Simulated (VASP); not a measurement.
# KLaPt2 (P1) in VASP: notebook

Runs on KLaPt2. Level: PBE. Tasks: single point, molecular dynamics.

Everything below comes from runs of VASP 6.6.1. Logs are shortened: lines on timing, memory, paths and dates and some standing lists are left out, and cuts for length are marked.

### Step 1. The structure

The typed cell holds 4 atoms: a = 3.894 Å, b = 3.894 Å, c = 6.938 Å, α = 73.70°, β = 106.30°, γ = 120.00°.

The cell was built by a generator and needn't be a form met in nature.

### Step 2. Single point, PBE

Input file INCAR:

```
SYSTEM = KLaPt2
ALGO     = Normal         ! electronic algorithm
EDIFF    = 1E-7           ! SCF threshold, eV
ENCUT    = 520            ! plane-wave cutoff, eV
GGA      = PE             ! functional
ISIF     = 2              ! what is computed and relaxed
ISMEAR   = -1             ! smearing method
LASPH    = .TRUE.         ! aspherical terms in the spheres
LCHARG   = .FALSE.        ! write CHGCAR
LREAL    = .FALSE.        ! projectors in reciprocal space
LWAVE    = .FALSE.        ! write WAVECAR
NBANDS   = 28             ! bands
NELM     = 80             ! most SCF steps
PREC     = Accurate       ! precision mode
SIGMA    = 0.05           ! smearing width, eV
```

Input file KPOINTS:

```
k-points
0
G
  4 4 2
  0 0 0
```

Input file POSCAR:

```
KLaPt2
1.0
    3.8940244000     -0.0000002900     -0.0000001000
   -1.9470119500      3.3723242000      0.0000000500
   -1.9470119500      1.1241081600      6.5637090500
K La Pt
1 1 2
Direct
    0.0017187812      0.0021264761      0.0000994864
    0.5009882389      0.5032117578      0.4999820985
    0.2408926801      0.7560392945      0.7211000595
    0.7580591420      0.2412477336      0.2788927800
```

Potentials or basis: VASP PAW PBE potentials, release 64 (K_sv, La, Pt).

Launch:

```bash
$ cat potpaw_PBE.64/K_sv/POTCAR potpaw_PBE.64/La/POTCAR potpaw_PBE.64/Pt/POTCAR > POTCAR
$ mpirun -np 1 vasp_std > vasp.out
```

OUTCAR:

```text
SYSTEM = KLaPt2
   EDIFF = 1E-7
   ENCUT = 520
   GGA = PE
   ISIF = 2
   ISMEAR = -1
   LASPH = .TRUE.
   LREAL = .FALSE.
   NELM = 80
   PREC = Accurate

 ion  position               nearest neighbor table
   1  0.002  0.002  0.000-   3 2.88   4 2.89   4 2.90   3 2.90   4 2.90   3 2.91
   2  0.501  0.503  0.500-   3 2.66   4 2.67   3 2.67   4 2.68   4 2.68   3 2.70
   3  0.241  0.756  0.721-   2 2.66   2 2.67   2 2.70   1 2.88   1 2.90   1 2.91
   4  0.758  0.241  0.279-   2 2.67   2 2.68   2 2.68   1 2.89   1 2.90   1 2.90

  LATTYP: Found a trigonal (rhomboedric) cell.
 ALAT       =     6.9380653787
 COS(alpha) =     0.8424963706

  Lattice vectors:

 A1 = (   0.0000000000,  -2.2482160400,   6.5637090000)
 A2 = (   1.9470124500,   1.1241078700,   6.5637089500)
 A3 = (  -1.9470119500,   1.1241081600,   6.5637090500)

Analysis of symmetry for initial positions (statically):
=====================================================================
 Subroutine PRICEL returns:
 Original cell was already a primitive cell.

 Routine SETGRP: Setting up the symmetry group for a
 trigonal (rhombohedral) supercell.

 Subroutine GETGRP returns: Found  1 space group operations
 (whereof  1 operations were pure point group operations)
 out of a pool of 12 trial point group operations.

The static configuration has the point symmetry C_1 .

Analysis of symmetry for dynamics (positions and initial velocities):
=====================================================================
 Subroutine PRICEL returns:
 Original cell was already a primitive cell.

 Routine SETGRP: Setting up the symmetry group for a
 trigonal (rhombohedral) supercell.

 Subroutine GETGRP returns: Found  1 space group operations
 (whereof  1 operations were pure point group operations)
 out of a pool of 12 trial point group operations.

The dynamic configuration has the point symmetry C_1 .

 Subroutine INISYM returns: Found  1 space group operations
 (whereof  1 operations are pure point group operations),
 and found     1 'primitive' translations

----------------------------------------------------------------------------------------

                                     Primitive cell

  volume of cell :      86.1940

  direct lattice vectors                    reciprocal lattice vectors
     3.894024400 -0.000000290 -0.000000100     0.256803745  0.148265685  0.050784288
    -1.947011950  3.372324200  0.000000050     0.000000021  0.296531408 -0.050784295
    -1.947011950  1.124108160  6.563709050     0.000000004 -0.000000000  0.152352885

  length of vectors
     3.894024400  3.894024402  6.938065377     0.300848667  0.300848667  0.152352885

  position of ions in fractional coordinates (direct lattice)
     0.001718781  0.002126476  0.000099486
     0.500988239  0.503211758  0.499982098
     0.240892680  0.756039294  0.721100060
     0.758059142  0.241247734  0.278892780

  ion indices of the primitive-cell ions
   primitive index   ion index
                 1           1
                 2           2
                 3           3
                 4           4

----------------------------------------------------------------------------------------

 KPOINTS: k-points

Automatic generation of k-mesh.
 Grid dimensions read from file:
 generate k-points for:    4    4    2

 Generating k-lattice:

  Cartesian coordinates                     Fractional coordinates (reciprocal lattice)
     0.064200936  0.037066421  0.012696072     0.250000000  0.000000000  0.000000000
     0.000000005  0.074132852 -0.012696074     0.000000000  0.250000000  0.000000000
     0.000000002 -0.000000000  0.076176442    -0.000000000  0.000000000  0.500000000

  Length of vectors
     0.075212167  0.075212167  0.076176442

  Shift w.r.t. Gamma in fractional coordinates (k-lattice)
     0.000000000  0.000000000  0.000000000

 -----------------------------------------------------------------------------
|                                                                             |
|           W    W    AA    RRRRR   N    N  II  N    N   GGGG   !!!           |
|           W    W   A  A   R    R  NN   N  II  NN   N  G    G  !!!           |
|           W    W  A    A  R    R  N N  N  II  N N  N  G       !!!           |
|           W WW W  AAAAAA  RRRRR   N  N N  II  N  N N  G  GGG   !            |
|           WW  WW  A    A  R   R   N   NN  II  N   NN  G    G                |
|           W    W  A    A  R    R  N    N  II  N    N   GGGG   !!!           |
|                                                                             |
|     Your reciprocal lattice and k-lattice belong to different lattice       |
|     classes:                                                                |
|                                                                             |
|        The reciprocal lattice is rhombohedral (trigonal),                   |
|        whereas your k-lattice is base-centered monoclinic.                  |
|                                                                             |
|     Results are often still useful ...                                      |
|                                                                             |
 -----------------------------------------------------------------------------

 WARNING: IBZKPT: internal override: KBLOWUP is changed to .FALSE.
      ... skipping the blow-up phase ...

 Subroutine IBZKPT returns following result:
 ===========================================

 Found     20 irreducible k-points:

 Following reciprocal coordinates:
            Coordinates               Weight
  0.000000  0.000000  0.000000      1.000000
  0.250000 -0.000000  0.000000      2.000000
  0.500000 -0.000000  0.000000      1.000000
  0.000000  0.250000  0.000000      2.000000
  0.250000  0.250000  0.000000      2.000000
  0.500000  0.250000 -0.000000      2.000000
[... 12 lines left out ...]
  0.250000  0.500000  0.500000      2.000000
  0.500000  0.500000  0.500000      1.000000
   k-points           NKPTS =     20   k-points in BZ     NKDIM =     20   number of bands    NBANDS=     28
   number of dos      NEDOS =    301   number of ions     NIONS =      4
   total plane-waves  NPLWV =  48600
   dimension x,y,z NGX =    30 NGY =   30 NGZ =   54
   dimension x,y,z NGXF=    60 NGYF=   60 NGZF=  108
   ions per type =               1   1   2
   NGX,Y,Z   is equivalent  to a cutoff of  12.81, 12.81, 12.94 a.u.
   NGXF,Y,Z  is equivalent  to a cutoff of  25.62, 25.62, 25.88 a.u.
 SYSTEM =  KLaPt2
   PREC   = accura    normal or accurate (medium, high low for compatibility)
   ISTART =      0    job   : 0-new  1-cont  2-samecut
   ICHARG =      2    charge: 1-file 2-atom 10-const
   ISPIN  =      1    spin polarized calculation?
   LNONCOLLINEAR =      F non collinear calculations
   LSORBIT =      F    spin-orbit coupling
   LASPH  =      T    aspherical Exc in radial PAW
   ENCUT  =  520.0 eV  38.22 Ry    6.18 a.u.   7.24  7.24 12.90*2*pi/ulx,y,z
   NELM   =     80;   NELMIN=  2; NELMDL= -5     # of ELM steps
   EDIFF  = 0.1E-06   stopping-criterion for ELM
   LREAL  =      F    real-space projection
   EDIFFG = 0.1E-05   stopping-criterion for IOM
   NSW    =      0    number of steps for IOM
   IBRION =     -1    ionic relax: 0-MD 1-quasi-New 2-CG
   NFREE  =      0    steps in history (QN), initial steepest desc. (CG)
   ISIF   =      2    stress and relaxation
   ISYM   =      2    0-nonsym 1-usesym 2-fastsym
   POTIM  = 0.5000    time-step for ionic-motion
   TEBEG  =    0.0;   TEEND  =   0.0 temperature during run
   PSTRESS=    0.0 pullay stress
   NELECT =      40.0000    total number of electrons
   NUPDOWN=      -1.0000    fix difference up-down
   EMIN   =  10.00;   EMAX   =-10.00  energy-range for DOS
   EFERMI =   0.00;   METHOD = LEGACY
   ISMEAR =    -1;   SIGMA  =   0.05  broadening in eV -4-tet -1-fermi 0-gaus
   EFERMI_NEDOS =   21; number of points for ismear=-14 and -15
   IALGO  =     38    algorithm
   IMIX   =      4    mixing-type and parameters
     AMIX     =   0.40;   BMIX     =  1.00
     AMIX_MAG =   1.60;   BMIX_MAG =  1.00
  volume/ion in A,a.u.               =      21.55       145.42
  Fermi-wavevector in a.u.,A,eV,Ry     =   1.267464  2.395160 21.857293  1.606466
  Thomas-Fermi vector in A             =   2.400611
   LORBIT       =      0    0 simple, 1 ext, 2 COOP (PROOUT), +10 PAW based schemes
   GGA     = PE    functional components
   LHFCALC =     F    Hartree Fock is set to
   AEXX    =    0.0000 exact exchange contribution
   IVDW    =     0    specifies the selected vdW correction
   LEPSILON=     F    determine dielectric tensor
   LRPA    =     F    only Hartree local field effects (RPA)
 non-spin polarized calculation
  energy-cutoff  :      520.00
  volume of cell :       86.19
 maximum number of plane-waves:      2341
 NGX is ok and might be reduce to    30
   NGX = 15   NGY = 15   NGZ = 25

 number of electron      40.0000002 magnetization

 Free energy of the ion-electron system (eV)
  ---------------------------------------------------
  ext. energy  EPLUGINS =         0.00000000
  ---------------------------------------------------
  free energy    TOTEN  =       -17.85561304 eV

  energy without entropy =      -17.85394013  energy(sigma->0) =      -17.85477658

 E-fermi :   7.0620     XC(G=0): -10.8916

 val. band max:        6.8513642637   @ k =   0.5000   0.5000   0.0000
 cond. band min:       7.2053751340   @ k =   0.0000   0.0000   0.0000
 fundamental gap:      0.3540108703
 Fermi energy:         7.0620139628

 k-point     1 :       0.0000    0.0000    0.0000
  band No.  band energies     occupation
      1     -23.9080      2.00000
      2     -22.2199      2.00000
      3      -8.3677      2.00000
      4      -7.8283      2.00000
      5      -7.8091      2.00000
      6      -5.9078      2.00000
[... 20 lines left out ...]
     27      11.2983      0.00000
     28      11.6689      0.00000

 k-point     2 :       0.2500   -0.0000    0.0000
  band No.  band energies     occupation
      1     -23.8576      2.00000
      2     -22.2022      2.00000
      3      -8.2808      2.00000
      4      -8.2126      2.00000
      5      -7.9097      2.00000
      6      -5.9470      2.00000
[... 20 lines left out ...]
     27      11.2704      0.00000
     28      11.5553      0.00000

 k-point     3 :       0.5000   -0.0000    0.0000
  band No.  band energies     occupation
      1     -23.8068      2.00000
      2     -22.1840      2.00000
      3      -8.6807      2.00000
      4      -8.0867      2.00000
      5      -7.9956      2.00000
      6      -6.1516      2.00000
[... 20 lines left out ...]
     27      11.4380      0.00000
     28      11.4406      0.00000

 k-point     4 :       0.0000    0.2500    0.0000
  band No.  band energies     occupation
      1     -23.8576      2.00000
      2     -22.2022      2.00000
      3      -8.2803      2.00000
      4      -8.2100      2.00000
      5      -7.9135      2.00000
      6      -5.9492      2.00000
[... 454 lines left out ...]
     27      11.4354      0.00000
     28      11.4796      0.00000

 k-point    19 :       0.2500    0.5000    0.5000
  band No.  band energies     occupation
      1     -23.8069      2.00000
      2     -22.1839      2.00000
      3      -8.5296      2.00000
      4      -8.1778      2.00000
      5      -8.0919      2.00000
      6      -6.0536      2.00000
[... 20 lines left out ...]
     27      11.4817      0.00000
     28      11.6777      0.00000

 k-point    20 :       0.5000    0.5000    0.5000
  band No.  band energies     occupation
      1     -23.8067      2.00000
      2     -22.1840      2.00000
      3      -8.6898      2.00000
      4      -8.0849      2.00000
      5      -7.9841      2.00000
      6      -6.1463      2.00000
[... 20 lines left out ...]
     27      11.4350      0.00000
     28      11.4377      0.00000

------------------------ aborting loop because EDIFF is reached ----------------------------------------

  FORCE on cell =-STRESS in cart. coord.  units (eV):
  Direction    XX          YY          ZZ          XY          YZ          ZX
  --------------------------------------------------------------------------------------
  -------------------------------------------------------------------------------------
  Total       14.8301438     14.6980431     15.0899981     -0.0785667      0.0134756     -0.0020459
  in kB      275.6631140    273.2076231    280.4932932     -1.4604005      0.2504840     -0.0380286
  external PRESSURE =     276.4546768 kB  Pullay stress =       0.0000000 kB

 VOLUME and BASIS-vectors are now :
 -----------------------------------------------------------------------------
  energy-cutoff  :      520.00
  volume of cell :       86.19
      direct lattice vectors                 reciprocal lattice vectors
     3.894024400 -0.000000290 -0.000000100     0.256803745  0.148265685  0.050784288
    -1.947011950  3.372324200  0.000000050     0.000000021  0.296531408 -0.050784295
    -1.947011950  1.124108160  6.563709050     0.000000004 -0.000000000  0.152352885

 POSITION                                       TOTAL-FORCE (eV/Angst)
 -----------------------------------------------------------------------------------
      0.00236      0.00728      0.00065        -0.009248     -0.042291     -0.005064
     -0.00237      2.25903      3.28174         0.030191     -0.127444      0.000089
     -1.93797      3.36020      4.73309        -0.062443      0.129589      1.526839
      1.93918      1.12707      1.83057         0.041500      0.040146     -1.521865
 -----------------------------------------------------------------------------------
    total drift:                                0.000085     -0.000214     -0.000009

  FREE ENERGIE OF THE ION-ELECTRON SYSTEM (eV)
  ---------------------------------------------------
  free  energy   TOTEN  =       -17.8556130442 eV

  energy  without entropy=      -17.8539401255  energy(sigma->0) =      -17.85477658
```

Wall time 86 s (1 thread of Intel Xeon Platinum 8488C (Sapphire Rapids), shared host); peak memory 0.24 GiB.

Results:

- Free energy: -17.8556 eV
- Pressure: 27.6 GPa
- Largest force: 1.534 eV/Å
- Band gap on the k mesh: 0.35 eV, indirect (least direct gap 0.46 eV)

Forces in eV/Å, atoms in the order of the input:
```
K   -0.009 -0.042 -0.005
La   0.030 -0.127  0.000
Pt  -0.062  0.130  1.527
Pt   0.042  0.040 -1.522
```

Caveat: the k mesh is coarse (spacing up to 0.48 Å⁻¹), so the values aren't converged; so large a pressure means that the cell lies far from this level's equilibrium, or that cutoff or potentials fall short; spin-orbit coupling is left out, which moves the levels of the heavy elements; forces of over 1 eV/Å show positions far from the minimum, so gaps and moduli don't describe the material at rest. A k mesh can miss the band edges.

(Part 1 of 2 ends here.)
